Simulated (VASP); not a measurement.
Sc15VN16:

```xyz
32
Lattice="-4.3189 4.3189 -4.3189 4.3189 4.3189 4.3189 4.3189 -4.3189 -4.3189" Properties=species:S:1:pos:R:3 pbc="T T T"
Sc    2.1595   -2.1595   -4.3189
Sc    4.3189   -2.1595   -2.1595
Sc    0.0000    0.0000   -4.3189
Sc    2.1595    2.1595   -4.3189
Sc    2.1595    0.0000   -2.1595
Sc    4.3189    2.1595   -2.1595
Sc    4.3189    0.0000    0.0000
Sc   -2.1595    2.1595   -4.3189
Sc    0.0000    2.1595   -2.1595
Sc    2.1595    4.3189   -2.1595
Sc    0.0000    0.0000    0.0000
Sc    2.1595    2.1595    0.0000
Sc    4.3189    2.1595    2.1595
Sc   -2.1595    4.3189   -2.1595
Sc    0.0000    4.3189    0.0000
V     2.1595    4.3189    2.1595
N     4.3189    0.0000   -2.1595
N     6.4784    0.0000    0.0000
N     2.1595    2.1595   -2.1595
N     0.0000    0.0000   -6.4784
N     4.3189    2.1595    0.0000
N     2.1595    0.0000   -4.3189
N     2.1595   -2.1595   -2.1595
N     0.0000    4.3189   -2.1595
N     2.1595    4.3189    0.0000
N     0.0000    2.1595   -4.3189
N     2.1595    2.1595    2.1595
N     0.0000    0.0000   -2.1595
N     2.1595    0.0000    0.0000
N     0.0000    6.4784    0.0000
N    -2.1595    2.1595   -2.1595
N     0.0000    2.1595    0.0000
```

The cell was built by a generator and needn't be a form met in nature.

| Item | Value |
| --- | --- |
| Program | VASP 6.6.1 |
| Task | relaxation of cell and atoms |
| Functional | PBEsol |
| Potentials or basis | VASP PAW PBE potentials, release 64 (Sc_sv, V_sv, N) |
| Cutoff | 600 eV |
| k mesh | 6 × 6 × 6 |
| Occupations | methfessel-paxton, width 0.1 eV |
| Spin | no spin polarisation |

At the start: pressure 21.9 GPa; volume 10.07 Å³/atom.

Task: Where does the relaxation end?

Result: Over 8 steps the energy falls by 67.6 meV/atom and the volume is 10.94 Å³/atom (+8.7 %); space group Im-3m (No. 229, to 0.05 Å).

Step by step:
| step | energy change (eV) | largest force (eV/Å) | pressure (GPa) | volume (Å³) |
| --- | --- | --- | --- | --- |
| 1 | 0.0000 | 1.4698 | 21.91 | 322.25 |
| 2 | 0.5377 | 0.2213 | -19.18 | 390.84 |
| 3 | -2.0112 | 0.7494 | -1.26 | 352.34 |
| 4 | -2.0124 | 0.7629 | -0.81 | 351.61 |
| 5 | -2.1334 | 0.3405 | -0.22 | 350.51 |
| 6 | -2.1616 | 0.0131 | 0.30 | 349.67 |
| 7 | -2.1615 | 0.0096 | -0.34 | 350.69 |
| 8 | -2.1621 | 0.0049 | -0.02 | 350.17 |

Final structure:
```
CELL_PARAMETERS angstrom
-4.44024 4.44024 -4.44024
4.44024 4.44024 4.44024
4.44024 -4.44024 -4.44024
ATOMIC_POSITIONS crystal
Sc 0.25000 0.99918 0.75082
Sc 0.00082 0.25165 0.75082
Sc 0.49918 0.99918 0.49835
Sc 0.75165 0.50082 0.75082
Sc 0.25000 0.25000 0.50000
Sc 0.49918 0.75000 0.75082
Sc 0.00082 0.50082 0.50165
Sc 0.74835 0.99918 0.24918
Sc 0.49918 0.24835 0.24918
Sc 0.75000 0.75000 0.50000
Sc 0.00082 0.99918 0.00000
Sc 0.25000 0.50082 0.24918
Sc 0.00082 0.75000 0.24918
Sc 0.75000 0.25000 0.00000
Sc 0.49918 0.50082 0.00000
V 0.25000 0.75000 0.00000
N 0.25000 0.51076 0.76076
N 0.01076 0.75000 0.76076
N 0.50000 0.50000 0.50000
N 0.75000 0.00000 0.75000
N 0.25000 0.75000 0.50000
N 0.50000 0.25000 0.75000
N 0.00000 0.00000 0.50000
N 0.75000 0.50000 0.25000
N 0.48924 0.75000 0.23924
N 0.75000 0.25000 0.50000
N 0.01076 0.51076 0.00000
N 0.25000 0.98924 0.23924
N 0.00000 0.25000 0.25000
N 0.75000 0.75000 0.00000
N 0.48924 0.98924 0.00000
N 0.25000 0.25000 0.00000
```

Caveat: the PAW data sets were made with another functional, which shifts forces and pressure a little; the run has no spin polarisation.

Timing: the PBEsol cell relaxation behind this (32 atoms in its input) took 27 min on 8 MPI ranks of AMD EPYC 9R45 (Zen 5). Launch command: `mpirun -np 8 vasp_std > vasp.out`. The host was shared with other jobs, which can slow a run.
